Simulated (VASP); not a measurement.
The input files of a VASP run:

File KPOINTS:
```
kpoints
0
G
6 6 6
```

**INCAR**
```
NELM = 100   # most electronic steps
EDIFF = 1E-7   # SCF stop (eV)
SIGMA = 0.05   # width (eV)
LMAXMIX = 4
SYSTEM = Li2Se
ISMEAR = 0
LREAL = F
ALGO = Normal
PREC = Accurate
LASPH = T
LWAVE = F
LCHARG = F
GGA = PE
ENCUT = 600
ISIF = 2
```

POSCAR:
```
Li2Se
4.2852770
  0.0000000000   0.7000714306   0.7140728592
  0.7000714306   0.0000000000   0.7140728592
  0.7000714306   0.7000714306   0.0000000000
Li Se
2 1
Cartesian
  0.3500357153   0.3500357153   0.3570364296
  1.0501071459   1.0501071459   1.0711092889
  0.0000000000   0.0000000000   0.0000000000
```

POTCAR, in this order: Li_sv Se (PBE.64 set). Program: vasp_std.

Write an equivalent input for the unnamed code.

One equivalent input (not run):
Unnamed-code input:
```yaml
crystal:
  lattice:
    - [0.0000000, 3.0000000, 3.0600000]
    - [3.0000000, 0.0000000, 3.0600000]
    - [3.0000000, 3.0000000, 0.0000000]
  atoms:
    - { symbol: Li, position: [0.2500000, 0.2500000, 0.2500000] }
    - { symbol: Li, position: [0.7500000, 0.7500000, 0.7500000] }
    - { symbol: Se, position: [0.0000000, 0.0000000, 0.0000000] }
kpoints:
  mp_grid: { grid: [6, 6, 6] }
hamiltonian:
  xc: pbe
  pseudopotentials: { kind: paw }
scf:
  occupations: { method: gaussian, width: 0.05 }
  max_iter: 100
output: { forces: true, stress: true, eigenvalues: true }
```
What does not carry over: each code has its own PAW files, so the cut-off isn't converted (ENCUT is set for VASP's; basis.ecutwfc is left out, and the unnamed code then takes the one that its files recommend); the unnamed code stops its SCF on the density residual and VASP on the energy change (EDIFF).

The compound is Li2Se in the antifluorite structure. This cell was strained or had an atom moved on purpose.
